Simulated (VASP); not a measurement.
Elastic constants (GPa) of a crystal from LDA (Ceperley-Alder, Perdew-Zunger), VASP's LDA PAW potentials (set 64) run with VASP:

|  | xx | yy | zz | yz | xz | xy |
|---|---|---|---|---|---|---|
| xx | 55.4 | 29.3 | 29.3 | 0.0 | 0.0 | 0.0 |
| yy | 29.3 | 55.4 | 29.3 | 0.0 | 0.0 | 0.0 |
| zz | 29.3 | 29.3 | 55.4 | 0.0 | 0.0 | 0.0 |
| yz | 0.0 | 0.0 | 0.0 | 14.9 | 0.0 | 0.0 |
| xz | 0.0 | 0.0 | 0.0 | 0.0 | 14.9 | 0.0 |
| xy | 0.0 | 0.0 | 0.0 | 0.0 | 0.0 | 14.9 |

Question: Work out the Voigt, Reuss and Hill moduli, Young's modulus and Poisson's ratio.

Answer: All eigenvalues are positive (smallest 14.9 GPa), so the crystal is stable. K_V = (C11+C22+C33+2(C12+C13+C23))/9 = (166.2 + 2×87.9)/9 = 38.0 GPa; G_V = (166.2 − 87.9 + 3×44.7)/15 = 14.2 GPa. From the compliances, K_R = 38.0 GPa and G_R = 14.1 GPa. Hill: K = 38.0 GPa, G = 14.1 GPa, E = 9KG/(3K+G) = 37.7 GPa, ν = (3K−2G)/(2(3K+G)) = 0.335. K/G = 2.69, above Pugh's 1.75; universal anisotropy A^U = 0.02.

Question: With a density of 7.89 g/cm³, what are the mean sound speeds?

Answer: v_l = √((K+4G/3)/ρ) = 2.68 km/s and v_t = √(G/ρ) = 1.34 km/s. The crystal is TlCl (space group Pm-3m), cubic.

The structure comes from a computed database's TlCl entry (Pm-3m); how it stands against other phases isn't given here. It was relaxed first, which changed the volume by -11 %.
